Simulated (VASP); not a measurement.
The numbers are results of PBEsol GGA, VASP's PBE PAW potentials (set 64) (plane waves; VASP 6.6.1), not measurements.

VASP ran on this input.

**KPOINTS**
```
Automatic mesh
0
Gamma
7 7 6
0 0 0
```

### INCAR
```
SYSTEM = Ga
PREC = Accurate; ENCUT = 520; LREAL = .FALSE.
LASPH = .TRUE.
EDIFF = 1E-6; NELM = 100; ALGO = Normal
LMAXMIX = 4
ISMEAR = 1; SIGMA = 0.1
GGA = PS
IBRION = 2; NSW = 60; ISIF = 3
EDIFFG = -0.02
LWAVE = .FALSE.; LCHARG = .FALSE.
```

**POSCAR**
```
Ga
1.0
  2.2393990667  -3.8000028085   0.0000000000
  2.2393990667   3.8000028085   0.0000000000
  0.0000000000   0.0000000000   4.4855005389
Ga
4
direct
  0.1554682378   0.8445317622   0.9188527356
  0.3445317622   0.6554682378   0.4188527356
  0.6554682378   0.3445317622   0.5811472644
  0.8445317622   0.1554682378   0.0811472644
```

POTCAR, in this order: Ga_d (PBE.64 set). Program: vasp_std.

Output

File OSZICAR:
```
       N       E                     dE             d eps       ncg     rms          rms(c)
DAV:   1     0.348492656714E+03    0.34849E+03   -0.26172E+04  3998   0.319E+03
DAV:   2     0.267028891055E+02   -0.32179E+03   -0.31662E+03  4073   0.559E+02
DAV:   3    -0.124148472540E+02   -0.39118E+02   -0.38793E+02  4360   0.154E+02
DAV:   4    -0.135753419287E+02   -0.11605E+01   -0.11490E+01  4563   0.302E+01
DAV:   5    -0.135996063998E+02   -0.24264E-01   -0.24258E-01  4771   0.445E+00    0.278E+00
DAV:   6    -0.134340767991E+02    0.16553E+00   -0.36300E-01  4837   0.880E+00    0.144E+00
DAV:   7    -0.133976954727E+02    0.36381E-01   -0.84950E-02  5463   0.325E+00    0.362E-01
DAV:   8    -0.133942338878E+02    0.34616E-02   -0.17542E-02  4409   0.156E+00    0.483E-02
DAV:   9    -0.133943262898E+02   -0.92402E-04   -0.11110E-03  4579   0.395E-01    0.268E-02
DAV:  10    -0.133943242825E+02    0.20073E-05   -0.25437E-04  4619   0.200E-01    0.535E-03
DAV:  11    -0.133943254836E+02   -0.12011E-05   -0.45391E-05  4708   0.890E-02    0.588E-03
DAV:  12    -0.133943243334E+02    0.11503E-05   -0.12491E-05  4520   0.462E-02    0.504E-04
DAV:  13    -0.133943244621E+02   -0.12870E-06   -0.10415E-06  2785   0.862E-03
   1 F= -.13394324E+02 E0= -.13394332E+02  d E =-.133943E+02
       N       E                     dE             d eps       ncg     rms          rms(c)
DAV:   1    -0.134221014818E+02   -0.27777E-01   -0.56633E-01  4752   0.549E+00    0.957E-01
DAV:   2    -0.134066719253E+02    0.15430E-01   -0.37441E-02  4283   0.312E+00    0.572E-01
DAV:   3    -0.133977263083E+02    0.89456E-02   -0.15091E-02  5456   0.166E+00    0.479E-02
DAV:   4    -0.133981933933E+02   -0.46708E-03   -0.53339E-03  4108   0.744E-01    0.379E-02
DAV:   5    -0.133981780762E+02    0.15317E-04   -0.35519E-04  5419   0.174E-01    0.223E-02
DAV:   6    -0.133981695151E+02    0.85611E-05   -0.43199E-05  4330   0.115E-01    0.423E-03
DAV:   7    -0.133981703513E+02   -0.83626E-06   -0.14267E-05  4776   0.441E-02    0.249E-03
DAV:   8    -0.133981700150E+02    0.33636E-06   -0.25097E-06  2464   0.221E-02
   2 F= -.13398170E+02 E0= -.13398187E+02  d E =-.384555E-02
       N       E                     dE             d eps       ncg     rms          rms(c)
DAV:   1    -0.134162613089E+02   -0.18091E-01   -0.40056E-01  4738   0.464E+00    0.808E-01
DAV:   2    -0.134052478811E+02    0.11013E-01   -0.27071E-02  4318   0.267E+00    0.482E-01
DAV:   3    -0.133988868602E+02    0.63610E-02   -0.10547E-02  5464   0.139E+00    0.411E-02
DAV:   4    -0.133992209771E+02   -0.33412E-03   -0.37995E-03  4164   0.625E-01    0.320E-02
DAV:   5    -0.133992092807E+02    0.11696E-04   -0.25608E-04  5396   0.151E-01    0.189E-02
DAV:   6    -0.133992030303E+02    0.62504E-05   -0.31606E-05  4386   0.985E-02    0.361E-03
DAV:   7    -0.133992036439E+02   -0.61360E-06   -0.10494E-05  4575   0.379E-02    0.223E-03
DAV:   8    -0.133992033791E+02    0.26485E-06   -0.19958E-06  2295   0.198E-02
   3 F= -.13399203E+02 E0= -.13399126E+02  d E =-.487892E-02
       N       E                     dE             d eps       ncg     rms          rms(c)
DAV:   1    -0.134196861395E+02   -0.20482E-01   -0.46034E-01  4725   0.484E+00    0.877E-01
DAV:   2    -0.134076277043E+02    0.12058E-01   -0.25347E-02  4206   0.269E+00    0.533E-01
DAV:   3    -0.134003419790E+02    0.72857E-02   -0.11025E-02  5247   0.162E+00    0.374E-02
DAV:   4    -0.134007692423E+02   -0.42726E-03   -0.51383E-03  4150   0.784E-01    0.309E-02
DAV:   5    -0.134007686214E+02    0.62094E-06   -0.28124E-04  5645   0.143E-01    0.141E-02
DAV:   6    -0.134007671863E+02    0.14351E-05   -0.15073E-05  3823   0.565E-02    0.440E-03
DAV:   7    -0.134007671583E+02    0.28000E-07   -0.46429E-06  4272   0.252E-02
   4 F= -.13400767E+02 E0= -.13400604E+02  d E =-.156378E-02
       N       E                     dE             d eps       ncg     rms          rms(c)
DAV:   1    -0.134010305270E+02   -0.26334E-03   -0.59280E-03  4718   0.552E-01    0.997E-02
DAV:   2    -0.134008761441E+02    0.15438E-03   -0.33693E-04  4199   0.316E-01    0.605E-02
DAV:   3    -0.134007826509E+02    0.93493E-04   -0.14118E-04  5292   0.183E-01    0.420E-03
DAV:   4    -0.134007881489E+02   -0.54980E-05   -0.64964E-05  4150   0.873E-02    0.356E-03
DAV:   5    -0.134007880685E+02    0.80359E-07   -0.31302E-06  3607   0.158E-02
   5 F= -.13400788E+02 E0= -.13400620E+02  d E =-.158469E-02
```

**OUTCAR**
```
------------------------ aborting loop because EDIFF is reached ----------------------------------------
  FORCE on cell =-STRESS in cart. coord.  units (eV):
  Direction    XX          YY          ZZ          XY          YZ          ZX
  --------------------------------------------------------------------------------------
  Total        0.0508300     -0.0501811      0.0008410      0.0000000     -0.0000000      0.0000000
  in kB        1.0704169     -1.0567522      0.0177099      0.0000000     -0.0000000      0.0000000
  external PRESSURE =       0.0104582 kB  Pullay stress =       0.0000000 kB
  volume of cell :       76.08
      direct lattice vectors                 reciprocal lattice vectors
     2.203965538 -3.803522684 -0.000000000     0.226863801 -0.131457084 -0.000000000
     2.203965538  3.803522684  0.000000000     0.226863801  0.131457084  0.000000000
     0.000000000 -0.000000000  4.537918292     0.000000000 -0.000000000  0.220365360
 POSITION                                       TOTAL-FORCE (eV/Angst)
 -----------------------------------------------------------------------------------
      2.20397      2.61943      4.16465         0.000000      0.008776     -0.011291
      2.20397      1.18410      1.89569         0.000000     -0.008776     -0.011291
      2.20397     -1.18410      2.64223         0.000000      0.008776      0.011291
      2.20397     -2.61943      0.37327         0.000000     -0.008776      0.011291
 -----------------------------------------------------------------------------------
    total drift:                                0.000000     -0.000000      0.000000
  FREE ENERGIE OF THE ION-ELECTRON SYSTEM (eV)
  ---------------------------------------------------
  free  energy   TOTEN  =       -13.4007880685 eV

  energy  without entropy=      -13.4002826838  energy(sigma->0) =      -13.40061961

 reached required accuracy - stopping structural energy minimisation
```
(Selected blocks of OUTCAR.)

**CONTCAR**
```
Ga
   1.00000000000000
     2.2039655376516523   -3.8035226841859449   -0.0000000000000000
     2.2039655376516523    3.8035226841859449    0.0000000000000000
     0.0000000000000000   -0.0000000000000000    4.5379182923148731
  Ga
     4
Direct
     0.1556577623242994    0.8443422376757005    0.9177436521147755
     0.3443422376757006    0.6556577623242995    0.4177436521147756
     0.6556577623242995    0.3443422376757006    0.5822563478852245
     0.8443422376757005    0.1556577623242994    0.0822563478852244
```

### OUTCAR
```
 val. band max:        5.2052018035   @ k =   0.2857   0.2857   0.0000

 cond. band min:       5.2175694393   @ k =   0.0000   0.0000   0.5000


 Fermi energy:         5.2079127952

 k-point     1 :       0.0000    0.0000    0.0000
  band No.  band energies     occupation
      1     -10.0172      2.00000
      2      -9.9974      2.00000
      3      -9.9531      2.00000
      4      -9.9430      2.00000
      5      -9.9404      2.00000
      6      -9.9052      2.00000
      7      -9.8461      2.00000
      8      -9.7844      2.00000
      9      -9.7472      2.00000
     10      -9.7378      2.00000
     11      -9.7280      2.00000
     12      -9.7226      2.00000
     13      -9.7010      2.00000
     14      -9.6712      2.00000
     15      -9.6333      2.00000
     16      -9.5828      2.00000
     17      -9.5319      2.00000
     18      -9.5261      2.00000
     19      -9.4831      2.00000
     20      -9.4183      2.00000
     21      -6.1309      2.00000
     22       0.7820      2.00000
     23       1.1785      2.00000
     24       3.4682      2.00000
     25       3.7419      2.00000
     26       4.3241      2.00000
     27       6.0784     -0.00000
     28       6.1567     -0.00000
     29       6.3223     -0.00000
     30      10.4255      0.00000
     31      10.5307      0.00000

 k-point     2 :       0.1429   -0.0000    0.0000
  band No.  band energies     occupation
      1     -10.0196      2.00000
      2      -9.9880      2.00000
      3      -9.9619      2.00000
      4      -9.9518      2.00000
      5      -9.9240      2.00000
      6      -9.8977      2.00000
      7      -9.8478      2.00000
      8      -9.8290      2.00000
      9      -9.7578      2.00000
     10      -9.7563      2.00000
     11      -9.7000      2.00000
     12      -9.6984      2.00000
     13      -9.6934      2.00000
     14      -9.6648      2.00000
     15      -9.6254      2.00000
     16      -9.5706      2.00000
     17      -9.5384      2.00000
...
```

The crystal is elemental Ga in the alpha structure. It is a metal: the valence and conduction band edges printed in OUTCAR are only the mesh levels on either side of the Fermi energy, not the edges of a gap. This run relaxes it. Symmetry was kept, so distortions that lower it aren't found. The start is the result of an earlier pass.
